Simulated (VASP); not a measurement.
OSZICAR of a VASP run on Mg₂Si (antifluorite):

### OSZICAR
```
       N       E                     dE             d eps       ncg     rms          rms(c)
DAV:   1     0.380504202004E+01    0.38050E+01   -0.24494E+03   320   0.590E+02
DAV:   2    -0.922071503516E+01   -0.13026E+02   -0.13025E+02   464   0.614E+01
DAV:   3    -0.946499886114E+01   -0.24428E+00   -0.24428E+00   400   0.978E+00
DAV:   4    -0.946603073152E+01   -0.10319E-02   -0.10319E-02   528   0.807E-01
DAV:   5    -0.946603305724E+01   -0.23257E-05   -0.23257E-05   400   0.254E-02    0.349E+00
DAV:   6    -0.897681066135E+01    0.48922E+00   -0.12345E+00   336   0.462E+00    0.196E+00
DAV:   7    -0.890884391769E+01    0.67967E-01   -0.39572E-01   408   0.281E+00    0.915E-01
DAV:   8    -0.890868830517E+01    0.15561E-03   -0.10870E-02   368   0.766E-01    0.230E-01
DAV:   9    -0.890868501340E+01    0.32918E-05   -0.12894E-04   480   0.838E-02    0.154E-01
DAV:  10    -0.890876653515E+01   -0.81522E-04   -0.17155E-04   352   0.778E-02    0.561E-02
DAV:  11    -0.890876244726E+01    0.40879E-05   -0.57527E-06   432   0.131E-02    0.325E-02
DAV:  12    -0.890876089357E+01    0.15537E-05   -0.12353E-05   336   0.164E-02    0.445E-03
DAV:  13    -0.890876098172E+01   -0.88142E-07   -0.44911E-07   400   0.416E-03
   1 F= -.89087610E+01 E0= -.89087610E+01  d E =0.000000E+00
```

Q: Which electronic solver shows in the log?

A: It is blocked Davidson (ALGO = Normal, or the opening steps of other solvers). The INCAR had ALGO = Normal.

Q: Can the final energy be trusted as converged?

A: The run converged. It stopped with EDIFF = 1E-7, NELM = 100 (PBE GGA, plane waves, VASP's PBE PAW potentials (set 64)).

The compound is Mg2Si in the antifluorite structure. It was relaxed first.
